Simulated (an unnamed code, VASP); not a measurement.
## SmBeB4: VASP beside the unnamed code

The input INCAR:

```
  ALGO = Normal
  EDIFF = 1E-6
  EDIFFG = -0.04
  ENCUT = 600
  GGA = PE
  IBRION = 2
  ISIF = 3
  ISMEAR = 0
  LASPH = T
  LCHARG = F
  LREAL = F
  LWAVE = F
  NELM = 100
  NSW = 90
  PREC = Accurate
  SIGMA = 0.1
```

File KPOINTS:

```
k-points
0
Gamma
  6 6 4
```

POSCAR

```
SmBeB4
1.0
    3.1425963700      0.0000000000      0.0000000000
   -1.5712981800      2.7215682900      0.0000000000
    0.0000000000      0.0000000000      6.7182204200
Sm Be B
1 1 4
Direct
    0.0000000000      0.0000000000      0.5000000000
    0.0000000000      0.0000000000      0.0000000000
    0.3333333300      0.6666666700      0.7407687300
    0.3333333300      0.6666666700      0.2592312700
    0.6666666700      0.3333333300      0.7407687300
    0.6666666700      0.3333333300      0.2592312700
```

Input for the unnamed code:

```yaml
crystal:
  lattice:
    - [3.14259637, 0.0, 0.0]
    - [-1.57129818, 2.72156829, 0.0]
    - [0.0, 0.0, 6.71822042]
  atoms:
    - { symbol: Sm, position: [0.0, 0.0, 0.5] }
    - { symbol: Be, position: [0.0, 0.0, 0.0] }
    - { symbol: B, position: [0.33333333, 0.66666667, 0.74076873] }
    - { symbol: B, position: [0.33333333, 0.66666667, 0.25923127] }
    - { symbol: B, position: [0.66666667, 0.33333333, 0.74076873] }
    - { symbol: B, position: [0.66666667, 0.33333333, 0.25923127] }
basis:
  ecutwfc: 690
kpoints:
  mp_grid: { grid: [6, 6, 4] }
hamiltonian:
  xc: pbe
  pseudopotentials:
    kind: paw
    paw: { Sm: "pseudopotentials/pbe/nc/lanthanide_3plus/Sm.nc.paw" }
scf:
  occupations: { method: gaussian, width: 0.1 }
  lower_state_search: "off"
output:
  forces: true
  stress: true
  eigenvalues: true
relax:
  adjacent_minimum: "off"
  f_tol: 0.04
  max_steps: 70
  cell: { stress_tol: 0.4 }
```

Change from the starting cell: species swapped into the TiNbB4 type (P6/mmm, No. 191).

Alike in both runs: task relaxation of cell and atoms; functional PBE; k mesh 6 × 6 × 4; occupations gaussian, width 0.1 eV; no spin polarisation.

```csv
,VASP,unnamed code
version,VASP 6.6.1,unnamed code
potentials or method,"VASP PAW PBE potentials, release 64 (Sm, Be, B)","scalar-relativistic, plane waves, PAW"
plane-wave cutoff (eV),600,690
valence electrons in the cell,30,25
```

```csv
,VASP,unnamed code,unnamed code less VASP
"gap on the k mesh at the Fermi level, each at its own relaxed structure (eV)",none,none,-
relaxed volume (Å³/atom),9.04,9.58,+0.541
relaxed cell length with the largest relative difference (Å),3.044,3.120,+0.0764
energy change over the relaxation (meV/atom),-343,-484,-141.6
```

A gap of «none» marks a metal or a gap that the smearing closes. One of these differences is far larger than is usual between the two programs; its cause wasn't traced. The two sets of potentials don't hold the same shells in valence.

Caveats: the k mesh is coarse (spacing up to 0.38 Å⁻¹), so the values aren't converged; the electronic state changed during the relaxation; without U or exact exchange the f levels are misplaced, which can close gaps and shift moments and volumes. Spin polarisation is off, so any magnetic state and its effect on volume and gap are missing. Spin-orbit coupling is left out, which matters for the levels of Sm.

Cost of the runs:

|  | VASP | unnamed code |
| --- | --- | --- |
| wall time | not given | 73 s |
| run on | 1 core | 1 thread |
| processor | Intel Xeon 6975P-C (Granite Rapids) | Intel Xeon at 2.5 GHz (Skylake/Cascade Lake) |
| launch command | `mpirun -np 1 vasp_std > vasp.out` | `dft run input.yaml --threads 1 --pin off --max-ram 2560MiB --backend cpu --events-out ev --progress --plain --runs-dir out` |

Each time is that of a single run on a host shared with other jobs, which can slow it. The unnamed code's time covers its whole relaxation, of 7 steps. The unnamed code was a development build.
